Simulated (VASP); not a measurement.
Computed with PBE GGA with D3 dispersion (Becke-Johnson damping), VASP's PBE PAW potentials (set 64) (plane waves; VASP).

VASP input:

INCAR:
```
ALGO  =  Normal
EDIFF  =  1E-7
ENCUT  =  520
GGA  =  PE
ISIF  =  2
ISMEAR  =  1
IVDW  =  12
LASPH  =  .TRUE.
LCHARG  =  .FALSE.
LMAXMIX  =  4
LREAL  =  .FALSE.
LWAVE  =  .FALSE.
NELM  =  100
PREC  =  Accurate
SIGMA  =  0.1
SYSTEM  =  NbN
```

### POSCAR
```
NbN
4.3372060
  0.0000000000   0.4999999763   0.4999999763
  0.4999999763   0.0000000000   0.4999999763
  0.4999999763   0.4999999763   0.0000000000
Nb N
1 1
Cart
  0.0000000000   0.0000000000   0.0000000000
  0.4999999763   0.4999999763   0.4999999763
```

### KPOINTS
```
Automatic mesh
0
G
14 14 14
0 0 0
```

POTCAR, in this order: Nb_sv N (PBE.64 set). Program: vasp_std.

Question: Estimate the energy per atom (σ→0), dispersion energy, pressure, band gap (on the k-mesh).

Answer: 
* **energy per atom (σ→0)**: -10.762 eV/atom
* **dispersion energy**: -1.060 eV
* **band gap (on the k-mesh)**: none (metal, semimetal or under 0.01 eV)
* **pressure**: 10.79 GPa

**OSZICAR**
```
...
DAV:   9    -0.204636003368E+02    0.38893E-02   -0.35832E-02  3674   0.185E+00    0.467E-01
DAV:  10    -0.204637406998E+02   -0.14036E-03   -0.22890E-03  3820   0.639E-01    0.168E-01
DAV:  11    -0.204636434785E+02    0.97221E-04   -0.64207E-04  3415   0.259E-01    0.357E-02
DAV:  12    -0.204636420470E+02    0.14315E-05   -0.29838E-05  3667   0.708E-02    0.796E-03
DAV:  13    -0.204636423105E+02   -0.26349E-06   -0.14952E-06  4554   0.151E-02    0.681E-03
DAV:  14    -0.204636428647E+02   -0.55422E-06   -0.29344E-07  3022   0.866E-03    0.280E-03
DAV:  15    -0.204636428675E+02   -0.28531E-08   -0.51350E-08  1787   0.338E-03
   1 F= -.21523816E+02 E0= -.21523576E+02  d E =-.718010E-03
```

The compound is NbN in the rock salt structure, the cubic δ form, which competes with hexagonal ones. This cell is one point of a volume scan, at 0.97 of the reference volume. VASP warned that the highest band is occupied, so more bands are needed.
